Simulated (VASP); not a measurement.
Calculation: PBE GGA, VASP's PBE PAW potentials (set 64) (plane waves; VASP).

The input files of a VASP run:

**KPOINTS**
```
Automatic mesh
0
Gamma
9 9 9
0 0 0
```

**POSCAR**
```
CuI
1.0
  0.0000000000   2.6552825350   2.6552825350
  2.6552825350   0.0000000000   2.6552825350
  2.6552825350   2.6552825350   0.0000000000
Cu I
1 1
Direct
  0.0000000000   0.0000000000   0.0000000000
  0.2500000000   0.2500000000   0.2500000000
```

INCAR:
```
! general
SYSTEM  = CuI
PREC    = Accurate
ENCUT   = 500
LREAL   = .FALSE.
LASPH   = .TRUE.

! electronic loop
EDIFF   = 1E-6
NELM    = 100
ALGO    = Normal
LMAXMIX = 4

! smearing
ISMEAR  = 0
SIGMA   = 0.05

! functional
GGA     = PE

! ions
IBRION  = 2
NSW     = 40
ISIF    = 3
EDIFFG  = -0.02
PSTRESS = 450

! output
LWAVE   = .FALSE.
LCHARG  = .FALSE.
```

POTCAR, in this order: Cu I (PBE.64 set). Program: vasp_std.

**Question.** What does the run give for the energy per atom (σ→0), without the pressure–volume term?

**Answer.** 
| Property | Value |
|---|---|
| energy per atom (σ→0) | -1.903 eV/atom |

**OSZICAR**
```
...
DAV:   8    -0.381302661277E+01    0.58130E-02   -0.81989E-02  1394   0.474E+00    0.774E-01
DAV:   9    -0.380542567073E+01    0.76009E-02   -0.35315E-02  1090   0.727E+00    0.114E-01
DAV:  10    -0.380571067902E+01   -0.28501E-03   -0.17611E-03  1440   0.628E-01    0.618E-02
DAV:  11    -0.380574923232E+01   -0.38553E-04   -0.29822E-04  1130   0.593E-01    0.347E-02
DAV:  12    -0.380574159442E+01    0.76379E-05   -0.32653E-05  1165   0.206E-01    0.922E-03
DAV:  13    -0.380574224624E+01   -0.65182E-06   -0.11387E-05  1279   0.125E-01    0.500E-03
DAV:  14    -0.380574194971E+01    0.29653E-06   -0.99423E-07   505   0.326E-02
   1 F= 0.67105866E+01 E0= 0.67105866E+01  d E =0.671059E+01
```

The compound is CuI in the zinc blende structure. It was relaxed first under an external pressure of 45 GPa, where this structure is hypothetical: real CuI leaves zinc blende at far lower pressure. With PSTRESS set, F and E0 in the last line of OSZICAR are enthalpies, which include the pressure–volume term; the energies in the DAV lines don't.
